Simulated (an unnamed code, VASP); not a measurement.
# InSbH2 (honeycomb InSb sheet capped with H on both sides) in two plane-wave programs

Aim: how closely do two programs agree when they are given the same cell, functional and k mesh? Of the first pair: The structure shown is the start of the unnamed-code relaxation below; VASP solves that cell, so the two are compared at the walk's first step.

Main program and level: unnamed code; plane waves, with VASP 6.6.1 beside it; PBE.

**1. Starting point**

The cell holds 4 atoms: 1 In, 1 Sb and 2 H. Cell: a = 4.993 Å, b = 4.993 Å, c = 17.030 Å, α = 90.0°, β = 90.0°, γ = 120.0°. As first built, before any earlier steps moved the atoms or strained the cell (in the runner's words): own sheet built from covalent radii; start for a relaxation. Vacuum lies along c.

**2. The unnamed code: relaxation, PBE**

The unnamed code runs on its default PAW (the set named soft_2) files.

The two programs are compared at the cell with which this relaxation starts, whose forces are those of its first step.

The input, input.yaml:

```yaml
crystal:
  lattice:
    - [4.99256, 0.0, 0.0]
    - [-2.49628, 4.323683, 0.0]
    - [0.0, 0.0, 17.03]
  atoms:
    - { symbol: In, position: [0.33333333, 0.66666667, 0.51717557] }
    - { symbol: Sb, position: [0.66666667, 0.33333333, 0.48194363] }
    - { symbol: H, position: [0.33333333, 0.66666667, 0.61876101] }
    - { symbol: H, position: [0.66666667, 0.33333333, 0.38211979] }
kpoints:
  mp_grid: { grid: [4, 4, 1] }
scf:
  occupations: { method: fermi_dirac, width: 0.05 }
  max_iter: 100
hamiltonian:
  xc: pbe
relax:
  adjacent_minimum: "off"
  f_tol: 0.05
  max_steps: 40
  cell: { fix: [c, alpha, beta] }
```

Command:

```sh
> dft run input.yaml --threads 4 --pin off --max-ram 10240MiB --backend cpu --events-out ev --progress --plain --runs-dir out
```

Numbers of over 12 decimals in the logs are rounded to 6 here.

What it wrote:

```text
Engine: dft, x86_64-unknown-linux-gnu
Pseudopotentials: kind: paw
Pseudopotential: In, paw, valence charge 13, recommended cutoff 420 eV (normal), In.paw
Pseudopotential: Sb, paw, valence charge 15, recommended cutoff 420 eV (normal), Sb.paw
Pseudopotential: H, paw, valence charge 1, recommended cutoff 420 eV (normal), H.paw
Functional definition: PBE
  parameter kappa = 0.804
  parameter beta = 0.066725
  exchange = pbe_x(kappa = kappa, mu = beta*pi^2/3)
  correlation = pbe_c(beta = beta)
Crystal: 4 atoms, lattice volume = 367.614 Å³
Basis set: ecut = 420 eV, 7227 PW (Γ), exchange–correlation on 72×72×240 points (8 copies of the dense FFT grid, shifted against one another)
Bands: 19, of which v1, the nominal top of the filled ones, is band 15 counted from 1 (14 counted from 0)
Symmetry: 6 space group operations
Space group: P3m1 (ITA 156), of the structure as read, at distance tolerance 7.2e-5 Å
k-points: 4 of 16 (time reversal used)
Non-local potential: In, projectors of the file, l = 0: 2, l = 1: 2, l = 2: 2, l = 3: 2
Non-local potential: Sb, projectors of the file, l = 0: 2, l = 1: 2, l = 2: 2, l = 3: 2
Non-local potential: H, projectors of the file, l = 0: 2, l = 1: 1
PAW form: soft (Blöchl's): semilocal exchange-correlation on the pseudo side does not see the compensation charge
PAW one-centre angular grid: In, 590 points (default); XC on 64 Gauss nodes
PAW one-centre angular grid: Sb, 590 points (default); XC on 64 Gauss nodes
PAW one-centre angular grid: H, 110 points (default); XC on 64 Gauss nodes
Initial density: superposition of atomic densities (neutral atoms: chi_scale 0, normalization atom), corrected by the library's trained network
Initial wavefunctions: pseudopotential atomic-orbital guess
Functional: x = pbe(κ = 0.804, μ = 0.219515), c = pbe(β = 0.066725)
SCF iter   1: F=—  HF=-12113.126277 eV  |F-HF|=—  |Δ(HF+E_count)|=         —  Δρ=1.18e-3  dr2=1.60e-2  ethr=1.77e-3  ⟨swp⟩=7.2  Hψ=463  notcnv=0
preconditioner: auto → Resta (q_TF=auto, 1.797 Å⁻¹)  ε∞=1.5  [insulator: Δε(μ)=0.567 eV  Ē_g=12.750 eV  σ=0.050 eV  W_gap=0.99  n_scr=38 (ndim 8)  ℏωp=8.7 eV  f_vac=0.701  D(μ)=0.02/eV (n_scr^D=0)  ε∞_Penn≈1.5  vacuum switching on, ρ_ref=1.2e-2 e/Å³]
SCF iter   2: F=—  HF=-12113.123751 eV  |F-HF|=—  |Δ(HF+E_count)|=   2.53e-3  Δρ=5.50e-4  dr2=2.40e-3  ethr=5.33e-5  ⟨swp⟩=3.0  Hψ=189  notcnv=0
SCF iter   3: F=—  HF=-12113.124173 eV  |F-HF|=—  |Δ(HF+E_count)|=   4.22e-4  Δρ=2.29e-4  dr2=5.31e-4  ethr=7.99e-6  ⟨swp⟩=3.0  Hψ=149  notcnv=0
SCF iter   4: F=—  HF=-12113.124385 eV  |F-HF|=—  |Δ(HF+E_count)|=   2.13e-4  Δρ=8.12e-5  dr2=4.11e-5  ethr=1.77e-6  ⟨swp⟩=2.5  Hψ=118  notcnv=0
SCF iter   5: F=—  HF=-12113.124390 eV  |F-HF|=—  |Δ(HF+E_count)|=   5.08e-6  Δρ=2.66e-5  dr2=3.06e-6  ethr=1.37e-7  ⟨swp⟩=3.0  Hψ=137  notcnv=0
SCF iter   6: F=—  HF=-12113.124393 eV  |F-HF|=—  |Δ(HF+E_count)|=   2.88e-6  Δρ=8.12e-6  dr2=2.29e-7  ethr=1.02e-8  ⟨swp⟩=2.0  Hψ=96  notcnv=0
SCF iter   7: F=-12113.124394 eV  HF=-12113.124393 eV  |F-HF|=4.56e-8  |Δ(HF+E_count)|=   1.57e-7  Δρ=1.63e-6  dr2=1.06e-8  ethr=3.33e-10  ⟨swp⟩=5.0  Hψ=281  notcnv=0
SCF 1 converged in 7 iterations: F = -12113.124394 eV  dr2 = 1.06e-8
  greatest PAW one-centre occupation: 0.995 electrons in one spin orbital (limit 2), on the Sb atom at site 1 (counted from 0), in its partial waves of l = 2
relax step   1: F+E_penalty+E_count = -12113.12439352 eV  Δ(F+E_penalty+E_count) = +0.000e0 eV  max|allowed force component| = 2.812e-1 eV/Å  Δτ_max = 0.0000 Å  P = -0.249 GPa  Ω = 367.614 Å³  fix = [c, alpha, beta]  reactions: c +0.522 GPa  (7 SCF iters, dr2 threshold 1.00e-7 eV, accepted)
[...]
relax step   3: F+E_penalty+E_count = -12113.24106475 eV  Δ(F+E_penalty+E_count) = -7.694e-2 eV  max|allowed force component| = 6.070e-2 eV/Å  Δτ_max = 0.0738 Å  P = -0.379 GPa  Ω = 350.353 Å³  energy of the carried Pulay correction = +1.770e-3 eV  fix = [c, alpha, beta]  reactions: c -0.042 GPa  (6 SCF iters, dr2 threshold 4.00e-7 eV, accepted)
[...]
relax step   4: F+E_penalty+E_count = -12113.27148417 eV  Δ(F+E_penalty+E_count) = -3.042e-2 eV  max|allowed force component| = 1.068e-1 eV/Å  Δτ_max = 0.0030 Å  P = -0.100 GPa  Ω = 337.386 Å³  energy of the carried Pulay correction = +3.156e-3 eV  fix = [c, alpha, beta]  reactions: c +0.008 GPa  (6 SCF iters, dr2 threshold 4.00e-7 eV, accepted)
[...]
relax step   5: F+E_penalty+E_count = -12113.27799394 eV  Δ(F+E_penalty+E_count) = -6.510e-3 eV  max|allowed force component| = 4.711e-2 eV/Å  Δτ_max = 0.0204 Å  P = +0.015 GPa  Ω = 330.193 Å³  energy of the carried Pulay correction = +3.947e-3 eV  fix = [c, alpha, beta]  reactions: c +0.004 GPa  (5 SCF iters, dr2 threshold 4.00e-7 eV, accepted)
[...]
relax step   6: F+E_penalty+E_count = -12113.27479557 eV  Δ(F+E_penalty+E_count) = +3.198e-3 eV  max|allowed force component| = 4.655e-2 eV/Å  Δτ_max = 0.0000 Å  P = +0.009 GPa  Ω = 330.193 Å³  fix = [c, alpha, beta]  reactions: c +0.001 GPa  stress off target by 1.29e-2 GPa on what of the cell is left free  SCF on the basis re-selected at this cell (its energy is not comparable with the rows above)  (7 SCF iters)
basis re-selected at this cell: Δ(F+E_penalty+E_count) = +3.198e-3 eV, ΔP = -0.006 GPa vs the last step (what re-selecting the basis moved, of the pressure what is left beyond the Pulay correction that the steps carried, after the strain that the cell walked since its last selection, with what the two solves' SCF thresholds leave and, on support functions, any second-order correction that the steps lacked; it is no measure of the basis error at this ecutwfc). The dense FFT grid was sized anew with the basis: this SCF ran on 32×32×120 points, the steps before it on 36×36×120, so part of this shift can come from that change (see relax.cell in the input reference). [rest of the remark cut]
SCF converged after 7 iterations
Free energy (F): -12113.274796 eV
Harris-Foulkes:  -12113.274796 eV  (|F-HF|=5.46e-12)
Internal energy: -12113.274786 eV  (E = F + TS)
E sigma→0 (E₀):  -12113.274791 eV
Entropy (-TS):   -0.000009 eV (-0.002 meV/atom)
Fermi energy:    -2.138578 eV
--- Per-component energies (eV) ---
  E_band       = -536.677938
  E_kinetic    = 475.101550
  E_local      = -11433.783155  (includes V_loc(G=0)·N_el)
  E_nonlocal   = 733.372157
  E_hartree    = 5353.905286
  E_xc         = -369.684924
  E_vxc        = -216.056365  (∫ρ·V_xc dr)
  E_paw        = -8733.499834  (= ΣΔE_a)
  E_vpaw       = -803.120458  (= ΣTr[D̂ρ^β])
  E_aug_tail   = -0.002250  (compensation charges beyond the density's cutoff)
  E_ewald      = 1861.316383
  E_smearing   = -0.000009  (= −TS)
  E_closure    = 0.000000  (closes the sum)
  Σ components = -12113.274796   (vs F -12113.274796, Δ=0.00e0)
--- Forces (eV/Å), atoms counted from 1 ---
  atom   1  In     0.00000000    -0.00000000     0.04654643
  atom   2  Sb    -0.00000000     0.00000000    -0.04585707
  atom   3  H      0.00000000     0.00000000    -0.00816930
  atom   4  H     -0.00000000    -0.00000000     0.00747976
  max |Σ_I F_I| component: 1.86e-7 eV/Å
--- Stress (GPa, compression-positive) ---
        0.012903       0.000000       0.000000
        0.000000       0.012903       0.000000
        0.000000       0.000000       0.001012
  P = ⅓ Tr σ = 0.0089 GPa (0.089 kbar)
--- Relaxed structure (5 steps of the walk, 5 accepted, 1 SCFs on fresh bases) ---
  F+E_penalty+E_count = -12113.27479557 eV   max|allowed force component| = 4.655e-2 eV/Å   (the final SCF, on the basis selected at the relaxed cell)
  cell:  # Å, volume = 330.1930 Å³
    - [4.731636, 0.0, 0]
    - [-2.365818, 4.097717, 0]
    - [0, 0, 17.03]
  atoms:
    - { symbol: In, position: [0.333333, 0.666667, 0.524812] }
    - { symbol: Sb, position: [0.666667, 0.333333, 0.474250] }
    - { symbol: H, position: [0.333333, 0.666667, 0.627136] }
    - { symbol: H, position: [0.666667, 0.333333, 0.373802] }
```

It took 4.3 s on 4 threads of Intel Xeon Platinum 8488C (Sapphire Rapids), shared host; peak memory 0.65 GiB.

**3. VASP: single point, PBE, start cell, pair 1**

The same cell, functional, mesh and smearing now go to VASP, with its own data sets.

Lines of VASP's logs that name or quote its potential files are left out.

The input, INCAR:

```
SYSTEM = InSbH2
PREC = Accurate
ENCUT = 400
EDIFF = 1E-06
NELM = 120
ISMEAR = -1
SIGMA = 0.05
LREAL = .FALSE.
ALGO = Normal
GGA = PE
NBANDS = 16
LORBIT = 11
LWAVE = .FALSE.
LCHARG = .FALSE.
ISIF = 2
LASPH = .TRUE.
GGA_COMPAT = .FALSE.
EFERMI = MIDGAP
```

The input, POSCAR:

```
InSbH2
1.0
    4.9925600000      0.0000000000      0.0000000000
   -2.4962800000      4.3236830000      0.0000000000
    0.0000000000      0.0000000000     17.0300000000
In Sb H
1 1 2
Direct
    0.3333334104      0.6666668209      0.5171755725
    0.6666667052      0.3333334104      0.4819436289
    0.3333334104      0.6666668209      0.6187610100
    0.6666667052      0.3333334104      0.3821197886
```

The input, KPOINTS:

```
Automatic mesh
0
Gamma
4 4 1
0 0 0
```

PAW data sets: In_d, Sb and H (PBE family, release 64).

Command:

```sh
> mpirun -np 1 vasp_std
```

What it wrote:

```text
[banner, memory and clock lines left out]
running    1 mpi-ranks, on    1 nodes
 distrk:  each k-point on    1 cores,    1 groups
 distr:  one band on    1 cores,    1 groups

 POSCAR found type information on POSCAR InSbH
 POSCAR found :  3 types and       4 ions
 LDA part: xc-table for (Slater+PW92), standard interpolation
 POSCAR, INCAR and KPOINTS ok, starting setup
 FFT: planning ... GRIDC
 FFT: planning ... GRID_SOFT
 FFT: planning ... GRID
 WAVECAR not read
 entering main loop
       N       E                     dE             d eps       ncg     rms          rms(c)
DAV:   1     0.993676563287E+02    0.99368E+02   -0.67508E+03   144   0.738E+02
DAV:   2    -0.475904321959E+01   -0.10413E+03   -0.10293E+03   144   0.211E+02
DAV:   3    -0.130534084744E+02   -0.82944E+01   -0.82700E+01   192   0.733E+01
DAV:   4    -0.132482152987E+02   -0.19481E+00   -0.19479E+00   144   0.151E+01
DAV:   5    -0.132556973770E+02   -0.74821E-02   -0.74820E-02   232   0.198E+00    0.616E+00
DAV:   6    -0.126279274843E+02    0.62777E+00   -0.54103E-01   160   0.821E+00    0.335E+00
DAV:   7    -0.124868397997E+02    0.14109E+00   -0.11245E+00   160   0.630E+00    0.973E-01
DAV:   8    -0.124905514812E+02   -0.37117E-02   -0.15964E-01   168   0.252E+00    0.735E-01
DAV:   9    -0.124909347964E+02   -0.38332E-03   -0.76102E-03   208   0.446E-01    0.627E-01
DAV:  10    -0.124913199385E+02   -0.38514E-03   -0.51294E-03   208   0.615E-01    0.249E-01
DAV:  11    -0.124907591348E+02    0.56080E-03   -0.25902E-03   184   0.347E-01    0.147E-01
DAV:  12    -0.124907582769E+02    0.85791E-06   -0.24367E-04   192   0.100E-01    0.571E-02
DAV:  13    -0.124908429490E+02   -0.84672E-04   -0.21845E-04   192   0.975E-02    0.101E-01
DAV:  14    -0.124908943857E+02   -0.51437E-04   -0.29644E-05   192   0.302E-02    0.783E-02
DAV:  15    -0.124909958146E+02   -0.10143E-03   -0.57380E-05   152   0.434E-02    0.438E-02
DAV:  16    -0.124910264779E+02   -0.30663E-04   -0.91595E-06   168   0.199E-02    0.366E-02
DAV:  17    -0.124910871723E+02   -0.60694E-04   -0.77279E-06   176   0.118E-02    0.203E-02
DAV:  18    -0.124911274702E+02   -0.40298E-04   -0.23502E-06   192   0.866E-03    0.763E-03
DAV:  19    -0.124911530097E+02   -0.25539E-04   -0.67442E-07   176   0.360E-03    0.610E-03
DAV:  20    -0.124911835825E+02   -0.30573E-04   -0.18637E-06   184   0.421E-03    0.309E-03
DAV:  21    -0.124911894237E+02   -0.58411E-05   -0.18385E-07   160   0.273E-03    0.737E-04
DAV:  22    -0.124911928173E+02   -0.33937E-05   -0.10918E-07   136   0.115E-03    0.351E-04
DAV:  23    -0.124911939066E+02   -0.10893E-05   -0.21326E-08   136   0.724E-04    0.114E-04
DAV:  24    -0.124911947268E+02   -0.82020E-06   -0.23806E-08   120   0.658E-04
   1 F= -.12491195E+02 E0= -.12490909E+02  d E =-.572363E-03
```

OUTCAR, selected parts (step 3):

```text
ion  position               nearest neighbor table
   1  0.333  0.667  0.517-   3 1.73   2 2.94   2 2.94   2 2.94
   2  0.667  0.333  0.482-   4 1.70   1 2.94   1 2.94   1 2.94
   3  0.333  0.667  0.619-   1 1.73
   4  0.667  0.333  0.382-   2 1.70

  LATTYP: Found a hexagonal cell.
 ALAT       =     4.9925600000
 C/A-ratio  =     3.4110756806

 Subroutine GETGRP returns: Found  6 space group operations
 (whereof  6 operations were pure point group operations)

The static configuration has the point symmetry C_3v.

 Found      4 irreducible k-points:

   k-points           NKPTS =      4   k-points in BZ     NKDIM =      4   number of bands    NBANDS=     16

   dimension x,y,z NGX =    36 NGY =   36 NGZ =  112
   dimension x,y,z NGXF=    72 NGYF=   72 NGZF=  224

   ENCUT  =  400.0 eV  29.40 Ry    5.42 a.u.   8.14  8.14 27.77*2*pi/ulx,y,z

   NELECT =      20.0000    total number of electrons

 k-points in reciprocal lattice and weights: Automatic mesh
   0.00000000  0.00000000  0.00000000       0.062
   0.25000000  0.00000000  0.00000000       0.375
   0.50000000  0.00000000  0.00000000       0.188
   0.25000000  0.25000000  0.00000000       0.375

 average (electrostatic) potential at core
       1-103.9773       2 -95.2853       3 -38.4006       4 -39.8996

 E-fermi :  -3.4100

 k-point     1 :       0.0000    0.0000    0.0000
  band No.  band energies     occupation
    ...
      6     -12.7370      2.00000
      7      -7.9352      2.00000
      8      -5.1549      2.00000
      9      -3.6904      1.99269
     10      -3.6904      1.99269
     11      -3.1644      0.01462
     12       0.3947      0.00000
     13       0.3947      0.00000
     14       0.6522      0.00000
     15       1.4818      0.00000
    ...

 k-point     2 :       0.2500    0.0000    0.0000
  band No.  band energies     occupation
    ...
      6     -12.4831      2.00000
      7      -8.1139      2.00000
      8      -5.9976      2.00000
      9      -4.5883      2.00000
     10      -4.1738      2.00000
     11      -1.6998      0.00000
     12       0.4997      0.00000
     13       1.0682      0.00000
     14       1.5848      0.00000
     15       1.6577      0.00000
    ...

 k-point     3 :       0.5000    0.0000    0.0000
  band No.  band energies     occupation
    ...
      6     -12.1631      2.00000
      7      -8.5418      2.00000
      8      -6.4288      2.00000
      9      -4.7736      2.00000
     10      -4.5379      2.00000
     11      -1.6512      0.00000
     12       0.6447      0.00000
     13       1.3632      0.00000
     14       2.6110      0.00000
     15       2.7290      0.00000
    ...

  Total       -1.5802913     -1.5802907      1.2506819      0.0000000     -0.0000000      0.0000000
  in kB       -6.8874099     -6.8874074      5.4508681      0.0000000     -0.0000000      0.0000000
  external PRESSURE =      -2.7746498 kB  Pullay stress =       0.0000000 kB

  energy-cutoff  :      400.00
  volume of cell :      367.61
      direct lattice vectors                 reciprocal lattice vectors
     4.992560000  0.000000000  0.000000000     0.200298043  0.115642150  0.000000000
    -2.496280000  4.323683000  0.000000000     0.000000000  0.231284301  0.000000000
     0.000000000  0.000000000 17.030000000     0.000000000  0.000000000  0.058719906

 POSITION                                       TOTAL-FORCE (eV/Angst)
 -----------------------------------------------------------------------------------
     -0.00000      2.88246      8.80750         0.000000      0.000000      0.193661
      2.49628      1.44123      8.20750        -0.000000     -0.000000     -0.102322
     -0.00000      2.88246     10.53750        -0.000000      0.000000      0.274207
      2.49628      1.44123      6.50750        -0.000000     -0.000000     -0.365546
 -----------------------------------------------------------------------------------
    total drift:                               -0.000000     -0.000431      0.000544

  FREE ENERGIE OF THE ION-ELECTRON SYSTEM (eV)
  ---------------------------------------------------
  free  energy   TOTEN  =       -12.4911947268 eV

  energy  without entropy=      -12.4906223639  energy(sigma->0) =      -12.49090855

 total charge
# of ion       s       p       d       tot
------------------------------------------
    1        0.852   0.699   9.863  11.414
    2        1.129   1.310   0.026   2.466
    3        0.517   0.007   0.000   0.525
    4        0.523   0.011   0.000   0.534
--------------------------------------------------
tot          3.021   2.028   9.889  14.939

[... 1 further part left out ...]
```

**4. Side by side**

Known differences besides the potentials themselves: the data sets hold 30 valence electrons in the unnamed code (on its default PAW (the set named soft_2) files) and 20 in VASP; the cutoff is 420 eV in the unnamed code and 400 eV in VASP. Total energies have different zeros and are not compared.

Forces (eV/Å; atoms numbered as in POSCAR):

```
atom       unnamed x, y, z          VASP x, y, z
 In1   0.000, 0.000, 0.181   0.000, 0.000, 0.194
 Sb2  0.000, 0.000, -0.205  0.000, 0.000, -0.102
  H3   0.000, 0.000, 0.281   0.000, 0.000, 0.274
  H4  0.000, 0.000, -0.257  0.000, 0.000, -0.366
```

The forces differ by 43 meV/Å r.m.s., which is 29.7 % of the r.m.s. force of 0.146 eV/Å (both taken over all components). Where the cell holds vacuum, a pressure given here is an average over it and none of the material.

**5. The unnamed code: relaxation, PBE**

This run makes the geometry at which the two programs are then compared.

The structure compared here is the end of the unnamed-code relaxation.

This is the run of step 2 again, met here at its other cell.

**6. VASP: single point, PBE, cell relaxed in part, pair 2**

The same cell, functional, mesh and smearing now go to VASP, with its own data sets.

Changes to INCAR since step 3:

```diff
@@ -2,3 +2,3 @@
 PREC = Accurate
-ENCUT = 400
+ENCUT = 500
 EDIFF = 1E-06
```

The input, POSCAR:

```
InSbH2
1.0
    4.7316357551      0.0000000000      0.0000000000
   -2.3658178775      4.0977167654      0.0000000000
    0.0000000000      0.0000000000     17.0300000000
In Sb H
1 1 2
Direct
    0.3333333333      0.6666666667      0.5248124446
    0.6666666667      0.3333333333      0.4742496492
    0.3333333333      0.6666666667      0.6271362554
    0.6666666667      0.3333333333      0.3738016508
```

KPOINTS is that of step 3.

Command:

```sh
> mpirun -np 1 vasp_std
```

What it wrote:

```text
[... set-up lines as in an earlier step ...]
 entering main loop
       N       E                     dE             d eps       ncg     rms          rms(c)
DAV:   1     0.125257667223E+03    0.12526E+03   -0.69824E+03   128   0.856E+02
DAV:   2    -0.251882520792E+01   -0.12778E+03   -0.12642E+03   136   0.227E+02
DAV:   3    -0.130009487119E+02   -0.10482E+02   -0.10453E+02   184   0.822E+01
DAV:   4    -0.132941123346E+02   -0.29316E+00   -0.29309E+00   136   0.188E+01
[...]
DAV:  22    -0.126490626348E+02   -0.21164E-05   -0.60050E-08   136   0.121E-03    0.162E-04
DAV:  23    -0.126490643132E+02   -0.16784E-05   -0.47704E-08   128   0.931E-04    0.415E-04
DAV:  24    -0.126490648852E+02   -0.57203E-06   -0.19215E-08   144   0.602E-04
   1 F= -.12649065E+02 E0= -.12649060E+02  d E =-.942074E-05
```

Hardware: 1 MPI rank of Intel Xeon Platinum 8488C (Sapphire Rapids), shared host.

OUTCAR, selected parts (step 6):

```text
  Total       -0.0181392     -0.0181392      0.1194502     -0.0000000      0.0000000     -0.0000000
  in kB       -0.0880157     -0.0880157      0.5796015     -0.0000000      0.0000000     -0.0000000
  external PRESSURE =       0.1345234 kB  Pullay stress =       0.0000000 kB

 POSITION                                       TOTAL-FORCE (eV/Angst)
 -----------------------------------------------------------------------------------
     -0.00000      2.73181      8.93756         0.000000     -0.000000      0.059078
      2.36582      1.36591      8.07647        -0.000000      0.000000      0.051725
     -0.00000      2.73181     10.68013        -0.000000     -0.000000     -0.017891
      2.36582      1.36591      6.36584        -0.000000     -0.000000     -0.092911
 -----------------------------------------------------------------------------------
    total drift:                                0.000000      0.000000      0.001263

  FREE ENERGIE OF THE ION-ELECTRON SYSTEM (eV)
  ---------------------------------------------------
  free  energy   TOTEN  =       -12.6490648852 eV

  energy  without entropy=      -12.6490554645  energy(sigma->0) =      -12.64906017

[... 1 part as in an earlier step ...]

[... 2 further parts left out ...]
[key lines of the parts left out:]
E-fermi :  -2.6258
```

[end of part 1 of 2]

[Lines on the potential files, build, host, timing and source positions are cut from VASP's logs without a mark.]

[Logs are printed without paths, hosts, clocks, repeated set-up lines and the standing remarks that a program may print on its own settings, such as how far it seeks lower states.]

[Hosts, paths, dates, database ids (printed as entryN), source tags and the programs' standing remarks are cut or masked in the printed files.]

[VASP runs that did not converge can be left out without a line of their own.]
